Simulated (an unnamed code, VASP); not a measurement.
# Cross-check of Si27C26 (V_C) between VASP and the unnamed code

Aim: how closely do two programs agree when they are given the same cell, functional and k mesh? Of the first pair: The structure shown is the start of the unnamed-code relaxation below; VASP solves that cell, so the two are compared at the walk's first step.

Method: plane waves, with VASP 6.6.1 beside it; r2SCAN, in the unnamed code.

## 1. Set-up

The cell holds 53 atoms: 27 Si and 26 C. Its edges and angles: a = 9.242 Å, b = 9.242 Å, c = 9.242 Å, α = 60.0°, β = 60.0°, γ = 60.0°. It derives from SiC (SiC (F-43m)). Nearest the centre at fractional (0.417, 0.417, 0.417): Si15 at 1.84 Å, Si23 at 1.87 Å, Si17 at 1.89 Å, Si14 at 1.92 Å, C46 at 3.04 Å, C48 at 3.05 Å, C35 at 3.07 Å, C32 at 3.08 Å. The cell carries charge +2.

## 2. The unnamed code: relaxation, r2SCAN

The unnamed code runs on its default PAW (the set named soft_2) files.

The two programs are compared at the cell with which this relaxation starts, whose forces are those of its first step.

File input.yaml:

```yaml
crystal:
  lattice:
    - [0.0, 6.53484224, 6.53484224]
    - [6.53484224, 0.0, 6.53484224]
    - [6.53484224, 6.53484224, 0.0]
  atoms:
    - { symbol: Si, position: [0.0, 0.0, 0.0] }
    - { symbol: C, position: [0.08333333, 0.08333333, 0.08333333] }
    - { symbol: Si, position: [0.0, 0.0, 0.33333333] }
    - { symbol: C, position: [0.08333333, 0.08333333, 0.41666667] }
    - { symbol: Si, position: [0.0, 0.0, 0.66666667] }
    - { symbol: C, position: [0.08333333, 0.08333333, 0.75] }
    - { symbol: Si, position: [0.0, 0.33333333, 0.0] }
    - { symbol: C, position: [0.08333333, 0.41666667, 0.08333333] }
    - { symbol: Si, position: [0.0, 0.33333333, 0.33333333] }
    - { symbol: C, position: [0.08333333, 0.41666667, 0.41666667] }
    - { symbol: Si, position: [0.0, 0.33333333, 0.66666667] }
    - { symbol: C, position: [0.08333333, 0.41666667, 0.75] }
    - { symbol: Si, position: [0.0, 0.66666667, 0.0] }
    - { symbol: C, position: [0.08333333, 0.75, 0.08333333] }
    - { symbol: Si, position: [0.0, 0.66666667, 0.33333333] }
    - { symbol: C, position: [0.08333333, 0.75, 0.41666667] }
    - { symbol: Si, position: [0.0, 0.66666667, 0.66666667] }
    - { symbol: C, position: [0.08333333, 0.75, 0.75] }
    - { symbol: Si, position: [0.33333333, 0.0, 0.0] }
    - { symbol: C, position: [0.41666667, 0.08333333, 0.08333333] }
    - { symbol: Si, position: [0.33333333, 0.0, 0.33333333] }
    - { symbol: C, position: [0.41666667, 0.08333333, 0.41666667] }
    - { symbol: Si, position: [0.33333333, 0.0, 0.66666667] }
    - { symbol: C, position: [0.41666667, 0.08333333, 0.75] }
    - { symbol: Si, position: [0.33333333, 0.33333333, 0.0] }
    - { symbol: C, position: [0.41666667, 0.41666667, 0.08333333] }
    - { symbol: Si, position: [0.33333333, 0.33333333, 0.33333333] }
    - { symbol: Si, position: [0.33333333, 0.33333333, 0.66666667] }
    - { symbol: C, position: [0.41666667, 0.41666667, 0.75] }
    - { symbol: Si, position: [0.33333333, 0.66666667, 0.0] }
    - { symbol: C, position: [0.41666667, 0.75, 0.08333333] }
    - { symbol: Si, position: [0.33333333, 0.66666667, 0.33333333] }
    - { symbol: C, position: [0.41666667, 0.75, 0.41666667] }
    - { symbol: Si, position: [0.33333333, 0.66666667, 0.66666667] }
    - { symbol: C, position: [0.41666667, 0.75, 0.75] }
    - { symbol: Si, position: [0.66666667, 0.0, 0.0] }
    - { symbol: C, position: [0.75, 0.08333333, 0.08333333] }
    - { symbol: Si, position: [0.66666667, 0.0, 0.33333333] }
    - { symbol: C, position: [0.75, 0.08333333, 0.41666667] }
    - { symbol: Si, position: [0.66666667, 0.0, 0.66666667] }
    - { symbol: C, position: [0.75, 0.08333333, 0.75] }
    - { symbol: Si, position: [0.66666667, 0.33333333, 0.0] }
    - { symbol: C, position: [0.75, 0.41666667, 0.08333333] }
    - { symbol: Si, position: [0.66666667, 0.33333333, 0.33333333] }
    - { symbol: C, position: [0.75, 0.41666667, 0.41666667] }
    - { symbol: Si, position: [0.66666667, 0.33333333, 0.66666667] }
    - { symbol: C, position: [0.75, 0.41666667, 0.75] }
    - { symbol: Si, position: [0.66666667, 0.66666667, 0.0] }
    - { symbol: C, position: [0.75, 0.75, 0.08333333] }
    - { symbol: Si, position: [0.66666667, 0.66666667, 0.33333333] }
    - { symbol: C, position: [0.75, 0.75, 0.41666667] }
    - { symbol: Si, position: [0.66666667, 0.66666667, 0.66666667] }
    - { symbol: C, position: [0.75, 0.75, 0.75] }
  host:
    repeats: [3, 3, 3]
    atoms:
      - { symbol: Si, position: [0.0, 0.0, 0.0] }
      - { symbol: C, position: [0.25, 0.25, 0.25] }
total_charge: 2
basis:
  ecutwfc: 500
  xc_grid: 2
hamiltonian:
  xc: r2scan
kpoints:
  mp_grid: { grid: [2, 2, 2], shift: [0.5, 0.5, 0.5] }
magnetization:
  spin_polarized: true
  initial_magnetization: 2
  spin_locking: { lock_magnetization: hard }
scf:
  occupations: { method: fixed }
  max_iter: 100
output:
  forces: true
  charged_corrections:
    epsilon: 7.01
    static_epsilon: 10.34
    defect_position: [0.416667, 0.416667, 0.416667]
relax:
  f_tol: 0.02
  max_steps: 80
  random_displacement: { amplitude: 0.05, seed: 217 }
checkpoint:
  write: "../qp2_M2.relax.run"
  compress: false
  write_wavefunctions: true
  write_every: 100000
```

Started as:

```bash
dft run input.yaml --threads 4 --pin off --max-ram 7536MiB --backend cpu --events-out ev --progress --plain --runs-dir out
```

Numbers of over 12 decimals in the logs are rounded to 6 here.

The program printed:

```text
Warning: This run holds its total moment fixed (magnetization.spin_locking.lock_magnetization: hard) and mixes its density by anderson or broyden (scf.mixing.algorithm, typed or taken by auto). Slabs with a fixed moment have converged under broyden above another state at the same moment, at the default mixing steps and at smaller ones, and under scf.lower_state_search: standard, light or off a state that such a mixer [...]
Engine: dft, aarch64-unknown-linux-gnu
Pseudopotentials: kind: paw
Pseudopotential: Si, paw, valence charge 4, recommended cutoff 500 eV (meta_gga), Si.paw
Pseudopotential: C, paw, valence charge 4, recommended cutoff 500 eV (meta_gga), C.paw
Functional definition: r2SCAN
  parameter k0 = 0.174
  parameter k1 = 0.065
  parameter a1 = 4.9479
  exchange = r2scan_x(k0 = k0, k1 = k1, a1 = a1)
  correlation = r2scan_c
Crystal: 53 atoms, lattice volume = 558.130 Å³
Basis set: ecut = 500 eV, 14163 PW (Γ), exchange–correlation on 144×144×144 points (8 copies of the dense FFT grid, shifted against one another)
Bands: 159, of which v1, the nominal top of the filled ones, is band 105 counted from 1 (104 counted from 0)
Symmetry: 1 space group operations
k-points: 4 of 8 (time reversal used)
Non-local potential: Si, projectors of the file, l = 0: 2, l = 1: 2, l = 2: 2
Non-local potential: C, projectors of the file, l = 0: 2, l = 1: 2, l = 2: 1
PAW form: soft (Blöchl's): semilocal exchange-correlation on the pseudo side does not see the compensation charge
PAW frozen core: Si, regenerated for the run's functional (the file was generated under x = pbe(κ = 0.804, μ = 0.219515), c = pbe(β = 0.066725))
PAW frozen core: C, regenerated for the run's functional (the file was generated under x = pbe(κ = 0.804, μ = 0.219515), c = pbe(β = 0.066725))
PAW one-centre angular grid: Si, 302 points (default); XC on 160 Gauss nodes
PAW one-centre angular grid: C, 302 points (default); XC on 239 of its mesh's 2573 points in the sphere
Initial density: superposition of atomic densities (chi_scale 0.1, normalization cell)
Starting moments: Σ|m| = 2 μB on 53 of 53 sites
Initial wavefunctions: pseudopotential atomic-orbital guess
Functional: x = r2scan, c = r2scan; τ floored in thin density (d = 2e-4 eV/Å³)
SCF iter   1: F=—  HF=-23867.232840 eV  |F-HF|=—  |Δ(HF+E_count)|=         —  Δρ=7.58e-2 (↑7.37e-2 ↓7.58e-2)  dr2=1.69e2  dr2_τ=3.98e0  dr2_m=8.09e-2  M=2.000 μB ∫|m|=2.000 μB  β_m=1.20  ethr=3.10e-3  ⟨swp⟩=4.2  Hψ=4444  notcnv=0  defer=398
preconditioner: auto → Resta (q_TF=auto, 2.318 Å⁻¹)  ε∞=3.8  [insulator: Δε(μ)=0.185 eV  Ē_g=13.525 eV  n_scr=112 (ndim 8)  ℏωp=22.8 eV  f_vac=0.000  ε∞_Penn≈3.8]
spin=Collinear: Resta preconditioning applied to the charge; magnetization (m = ρ↑ − ρ↓) channel mixes plain (no charge-response kernel on spin).
SCF iter   2: F=—  HF=-23836.089033 eV  |F-HF|=—  |Δ(HF+E_count)|=    3.11e1  Δρ=4.26e-2 (↑4.26e-2 ↓4.16e-2)  dr2=5.05e1  dr2_τ=3.67e-1  dr2_m=4.95e-3  M=2.000 μB ∫|m|=2.020 μB  β_m=1.20  ethr=3.10e-3  ⟨swp⟩=3.0  Hψ=2246  notcnv=0  defer=413  κ⁻¹=1.0e0(r=1)
SCF iter   3: F=—  HF=-23826.931247 eV  |F-HF|=—  |Δ(HF+E_count)|=    9.16e0  Δρ=1.61e-2 (↑1.59e-2 ↓1.61e-2)  dr2=4.51e0  dr2_τ=1.76e-2  dr2_m=1.40e-2  M=2.000 μB ∫|m|=2.106 μB  β_m=1.20  ethr=3.10e-3  ⟨swp⟩=3.1  Hψ=1996  notcnv=0  defer=411  κ⁻¹=6.2e-2(r=2)
SCF iter   4: F=—  HF=-23827.300290 eV  |F-HF|=—  |Δ(HF+E_count)|=   3.69e-1  Δρ=1.07e-2 (↑1.07e-2 ↓1.07e-2)  dr2=1.70e0  dr2_τ=7.92e-3  dr2_m=1.14e-3  M=2.000 μB ∫|m|=2.139 μB  β_m=1.20  ethr=2.15e-3  ⟨swp⟩=2.2  Hψ=1645  notcnv=0  defer=415  κ⁻¹=5.6e-3(r=3)
SCF iter   5: F=—  HF=-23827.538668 eV  |F-HF|=—  |Δ(HF+E_count)|=   2.38e-1  Δρ=2.99e-3 (↑2.99e-3 ↓2.84e-3)  dr2=1.32e-1  dr2_τ=7.78e-4  dr2_m=1.44e-3  M=2.000 μB ∫|m|=2.170 μB  β_m=1.20  ethr=8.08e-4  ⟨swp⟩=2.9  Hψ=1496  notcnv=0  defer=416  κ⁻¹=6.1e-4(r=4)
SCF iter   6: F=—  HF=-23827.570496 eV  |F-HF|=—  |Δ(HF+E_count)|=   3.18e-2  Δρ=1.06e-3 (↑1.02e-3 ↓1.06e-3)  dr2=2.55e-2  dr2_τ=1.20e-4  dr2_m=3.43e-4  M=2.000 μB ∫|m|=2.137 μB  β_m=1.20  ethr=6.29e-5  ⟨swp⟩=2.0  Hψ=1698  notcnv=0  defer=416  κ⁻¹=2.7e-4(r=5)
SCF iter   7: F=—  HF=-23827.573120 eV  |F-HF|=—  |Δ(HF+E_count)|=   2.62e-3  Δρ=4.56e-4 (↑4.22e-4 ↓4.56e-4)  dr2=2.77e-3  dr2_τ=2.16e-5  dr2_m=5.65e-5  M=2.000 μB ∫|m|=2.129 μB  β_m=1.20  ethr=1.22e-5  ⟨swp⟩=2.5  Hψ=1599  notcnv=0  defer=416  κ⁻¹=2.5e-5(r=6)
[...]
k-point 2 ↑: bands = [... 101 lower, 8.3221, 8.4099, 8.6305, 8.7909, 10.6826, 11.2404, 11.4902, 11.7083, ... 50 higher]
  k-point 3 ↓: bands = [... 101 lower, 8.4449, 8.4891, 8.7095, 8.8865, 11.2767, 11.5141, 11.9804, 12.0219, ... 50 higher]
--- Relaxed structure (7 steps of the walk, 5 accepted, 0 SCFs on fresh bases) ---
  F+E_penalty+E_count = -23829.33741011 eV   max|allowed force component| = 8.346e-3 eV/Å
  atoms:
    - { symbol: Si, position: [-0.000625184, -0.000296792, 0.000509406] }
    - { symbol: C, position: [0.082110, 0.083000, 0.083617] }
    - { symbol: Si, position: [-0.000279679, 0.000504291, 0.333291] }
    - { symbol: C, position: [0.082076, 0.083105, 0.417198] }
    - { symbol: Si, position: [-0.000767806, -0.000244392, 0.667404] }
    - { symbol: C, position: [0.081939, 0.083147, 0.750340] }
    - { symbol: Si, position: [-0.000192505, 0.332638, 0.00103137] }
    - { symbol: C, position: [0.082141, 0.416583, 0.083658] }
    - { symbol: Si, position: [-0.000238553, 0.332348, 0.333010] }
    - { symbol: C, position: [0.082161, 0.417013, 0.417640] }
    - { symbol: Si, position: [-0.00136196, 0.332763, 0.667695] }
    - { symbol: C, position: [0.081833, 0.417004, 0.749308] }
    - { symbol: Si, position: [-0.000723328, 0.666591, 0.000556841] }
    - { symbol: C, position: [0.081975, 0.749761, 0.083737] }
    - { symbol: Si, position: [-0.0012156, 0.666897, 0.333566] }
    - { symbol: C, position: [0.081897, 0.748756, 0.417621] }
    - { symbol: Si, position: [-0.00129413, 0.666997, 0.667714] }
    - { symbol: C, position: [0.081840, 0.749763, 0.750380] }
    - { symbol: Si, position: [0.331891, 0.000475105, 0.00113552] }
    - { symbol: C, position: [0.415666, 0.083040, 0.083649] }
    - { symbol: Si, position: [0.331709, 0.000392245, 0.333108] }
    - { symbol: C, position: [0.416219, 0.082448, 0.417787] }
    - { symbol: Si, position: [0.332200, -0.000840679, 0.667850] }
    - { symbol: C, position: [0.415945, 0.083019, 0.749235] }
    - { symbol: Si, position: [0.331739, 0.332352, 0.00102959] }
    - { symbol: C, position: [0.416208, 0.416982, 0.083432] }
    - { symbol: Si, position: [0.329723, 0.329347, 0.330651] }
    - { symbol: Si, position: [0.330145, 0.331525, 0.673310] }
    - { symbol: C, position: [0.416161, 0.417201, 0.749380] }
    - { symbol: Si, position: [0.332236, 0.666905, 0.000168923] }
    - { symbol: C, position: [0.415960, 0.748588, 0.083773] }
    - { symbol: Si, position: [0.330285, 0.673122, 0.332262] }
    - { symbol: C, position: [0.416208, 0.749055, 0.417910] }
    - { symbol: Si, position: [0.332311, 0.666873, 0.667737] }
    - { symbol: C, position: [0.415207, 0.749788, 0.750614] }
    - { symbol: Si, position: [0.666322, -0.000361536, 0.000415922] }
    - { symbol: C, position: [0.748708, 0.083062, 0.083645] }
    - { symbol: Si, position: [0.666679, -0.00106408, 0.333468] }
    - { symbol: C, position: [0.747793, 0.082779, 0.417564] }
    - { symbol: Si, position: [0.666234, -0.000435853, 0.667590] }
    - { symbol: C, position: [0.748638, 0.083040, 0.750262] }
    - { symbol: Si, position: [0.666652, 0.332680, -0.000285481] }
    - { symbol: C, position: [0.747929, 0.416914, 0.083269] }
    - { symbol: Si, position: [0.672111, 0.331040, 0.331470] }
    - { symbol: C, position: [0.747695, 0.417135, 0.417690] }
    - { symbol: Si, position: [0.666297, 0.332883, 0.667460] }
    - { symbol: C, position: [0.748744, 0.416421, 0.750228] }
    - { symbol: Si, position: [0.666280, 0.666888, 0.000267092] }
    - { symbol: C, position: [0.748671, 0.749696, 0.083616] }
    - { symbol: Si, position: [0.666377, 0.666777, 0.333660] }
    - { symbol: C, position: [0.748846, 0.749644, 0.417027] }
    - { symbol: Si, position: [0.666054, 0.666364, 0.667213] }
    - { symbol: C, position: [0.748549, 0.749743, 0.750359] }
```

Elapsed: 7.7 min, on 4 threads of Arm Neoverse V1, shared host; peak memory 3.2 GiB.

## 3. VASP: single point, r2SCAN, start cell, pair 1

The same cell, functional and mesh now go to VASP, with its own data sets.

Lines of VASP's logs that name or quote its potential files are left out.

File INCAR:

```
SYSTEM = Si27C26
PREC = Accurate
ENCUT = 580
EDIFF = 1E-06
NELM = 200
ISMEAR = 0
SIGMA = 0.01
LREAL = Auto
ALGO = Normal
METAGGA = R2SCAN
LASPH = .TRUE.
NELECT = 210
NBANDS = 144
ISPIN = 2
MAGMOM = 0 0.01 0 0.01 0.01 0 0 0 0 0.01 0.01 0 0.01 0.03 0.05 0 0.05 0 0 0 0 0 0.04 0 0 0 0 0.03 0.02 0.04 0.02 0.03 0.02 0.04 0.02 0.04 0.03 0.03 0.02 0.03 0.03 0.02 0.04 0.03 0.04 0.02 0.04 0.02 0.03 0.02 0.04 0.02 0.03
LORBIT = 11
LWAVE = .FALSE.
LCHARG = .FALSE.
ISIF = 2
ISYM = 0
NUPDOWN = 2
GGA_COMPAT = .FALSE.
LMIXTAU = .TRUE.
KPAR = 4
```

File POSCAR:

```
Si27C26
1.0
    0.0000000000      6.5348422423      6.5348422423
    6.5348422423      0.0000000000      6.5348422423
    6.5348422423      6.5348422423      0.0000000000
Si C
27 26
Direct
    0.0010741652      0.0053272135      0.9947353741
    0.9976300882      0.9983112064      0.3307890106
    0.9962608891      0.0063951812      0.6650776467
    0.0047602526      0.3331825650      0.9941430109
    0.0010904624      0.3286341002      0.3313457188
    0.9960625675      0.3320648639      0.6730031632
    0.9963937155      0.6637045454      0.0060401611
    0.9961830754      0.6705519181      0.3294994615
    0.0064302241      0.6630650503      0.6655849275
    0.3296462899      0.9979167822      0.9994239341
    0.3353808583      0.9936732979      0.3370802107
    0.3340118887      0.9935643435      0.6693309246
    0.3289184223      0.3306173156      0.0017979011
    0.3329511898      0.3275469278      0.3347018059
    0.3365316894      0.3372046973      0.6610902513
    0.3385650208      0.6615731244      0.0015463265
    0.3300169951      0.6664486821      0.3396420170
    0.3283037173      0.6686153756      0.6717214949
    0.6640221507      0.0056806268      0.9957735782
    0.6648350242      0.0039929043      0.3365485988
    0.6626503501      0.9966937993      0.6687995422
    0.6626890657      0.3296628167      0.0038428625
    0.6649740482      0.3291446710      0.3395017688
    0.6696411080      0.3289003652      0.6635893935
    0.6628344403      0.6730071419      0.9982421152
    0.6680127596      0.6679024280      0.3269497443
    0.6664596234      0.6717930345      0.6673786969
    0.0876334851      0.0823338927      0.0857820249
    0.0794570826      0.0825373406      0.4150047391
    0.0832305479      0.0892242656      0.7452247995
    0.0842047871      0.4106353146      0.0839016429
    0.0852615839      0.4200131997      0.4101748597
    0.0768609220      0.4176022770      0.7522960490
    0.0769628373      0.7538380909      0.0847010501
    0.0824221121      0.7475918039      0.4231431146
    0.0879159708      0.7522934476      0.7486405668
    0.4130799796      0.0829936638      0.0896470761
    0.4155079647      0.0810100658      0.4136254403
    0.4188467600      0.0789193497      0.7551050687
    0.4198835868      0.4125779782      0.0798261045
    0.4139673767      0.4118993849      0.7543047433
    0.4135392868      0.7499489381      0.0802476908
    0.4200414330      0.7505150573      0.4191558722
    0.4100832737      0.7519502871      0.7517401825
    0.7443930274      0.0884841559      0.0830774455
    0.7455868588      0.0874413611      0.4134917722
    0.7440137527      0.0877723560      0.7517236557
    0.7462844273      0.4127345237      0.0872813725
    0.7542061181      0.4112016634      0.4150386344
    0.7525909299      0.4135891732      0.7548388801
    0.7478089476      0.7459408076      0.0894360534
    0.7472131413      0.7565905674      0.4145345671
    0.7523419568      0.7549951196      0.7471029627
```

File KPOINTS:

```
Points of the shifted mesh
8
Reciprocal
 0.2500000000  0.2500000000  0.2500000000 1
 0.2500000000  0.2500000000  0.7500000000 1
 0.2500000000  0.7500000000  0.2500000000 1
 0.2500000000  0.7500000000  0.7500000000 1
 0.7500000000  0.2500000000  0.2500000000 1
 0.7500000000  0.2500000000  0.7500000000 1
 0.7500000000  0.7500000000  0.2500000000 1
 0.7500000000  0.7500000000  0.7500000000 1
```

The projector-augmented-wave data sets are Si and C (PBE family, release 64).

Started as:

```bash
mpirun -np 8 vasp_std
```

The program printed:

```text
[banner, memory and clock lines left out]
running    8 mpi-ranks, on    1 nodes
[...]
|                                                                             |
|           W    W    AA    RRRRR   N    N  II  N    N   GGGG   !!!           |
|           W    W   A  A   R    R  NN   N  II  NN   N  G    G  !!!           |
|           W    W  A    A  R    R  N N  N  II  N N  N  G       !!!           |
|           W WW W  AAAAAA  RRRRR   N  N N  II  N  N N  G  GGG   !            |
|           WW  WW  A    A  R   R   N   NN  II  N   NN  G    G                |
|           W    W  A    A  R    R  N    N  II  N    N   GGGG   !!!           |
|                                                                             |
|     For optimal performance we recommend to set                             |
|       NCORE = 2 up to number-of-cores-per-socket                            |
|     NCORE specifies how many cores store one orbital (NPAR=cpu/NCORE).      |
|     This setting can greatly improve the performance of VASP for DFT.       |
[...]
DAV:   5    -0.600684606129E+03   -0.45273E-01   -0.45212E-01  5592   0.157E+00BRMIX: very serious problems
 the old and the new charge density differ
 old charge density:   212.00000 new  210.00000
BRMIX: very serious problems
 the old and the new charge density differ
 old charge density:   212.00000 new  210.00000
BRMIX: very serious problems
 the old and the new charge density differ
 old charge density:   212.00000 new  210.00000
BRMIX: very serious problems
 the old and the new charge density differ
 old charge density:   212.00000 new  210.00000
    0.470E+01
DAV:   6    -0.541062728359E+03    0.59622E+02   -0.14976E+02  5312   0.240E+01    0.266E+01
DAV:   7    -0.517543790754E+03    0.23519E+02   -0.11665E+01  5192   0.854E+00    0.117E+01
DAV:   8    -0.519043149399E+03   -0.14994E+01   -0.11012E+01  5392   0.839E+00    0.609E+00
DAV:   9    -0.522054540612E+03   -0.30114E+01   -0.26917E+00  5024   0.497E+00    0.222E+00
[...]
DAV:  17    -0.522464992198E+03   -0.74236E-05   -0.17577E-05  5152   0.139E-02    0.822E-03
DAV:  18    -0.522465007337E+03   -0.15139E-04   -0.10455E-05  5000   0.118E-02    0.672E-03
DAV:  19    -0.522465007237E+03    0.10013E-06   -0.92177E-07  2816   0.307E-03
   1 F= -.52246501E+03 E0= -.52246434E+03  d E =-.132845E-02  mag=     2.0000
```

From OUTCAR (step 3):

```text
  FREE ENERGIE OF THE ION-ELECTRON SYSTEM (eV)
  ---------------------------------------------------
  free  energy   TOTEN  =      -522.4650072370 eV

  energy  without entropy=     -522.4636787899  energy(sigma->0) =     -522.46434301

 magnetization (x)
# of ion       s       p       d       tot
------------------------------------------
    1       -0.002   0.003   0.000   0.001
    2        0.006   0.006   0.000   0.011
    3       -0.001   0.001   0.000  -0.000
    4        0.003   0.003   0.000   0.007
    5        0.002   0.002   0.000   0.004
    6       -0.001   0.002   0.000   0.001
    7       -0.001  -0.000   0.000  -0.001
    8       -0.001   0.003   0.000   0.002
    9       -0.000   0.001   0.000   0.001
   10        0.004   0.004   0.000   0.008
   11        0.003   0.004   0.000   0.007
   12       -0.001   0.002   0.000   0.001
   13        0.002   0.003   0.000   0.005
[...]
--------------------------------------------------
tot          0.172   0.878   0.000   1.050
```

The run ends at a pressure of -6.59 GPa, with forces up to 2.1 eV/Å.

(Part 1 of 2 ends here.)

[Lines on the potential files, build, host, timing and source positions are cut from VASP's logs without a mark.]

[Logs are printed without paths, hosts, clocks, repeated set-up lines and the standing remarks that a program may print on its own settings, such as how far it seeks lower states.]

[Hosts, paths, dates, database ids (printed as entryN), source tags and the programs' standing remarks are cut or masked in the printed files.]

[VASP runs that did not converge can be left out without a line of their own.]
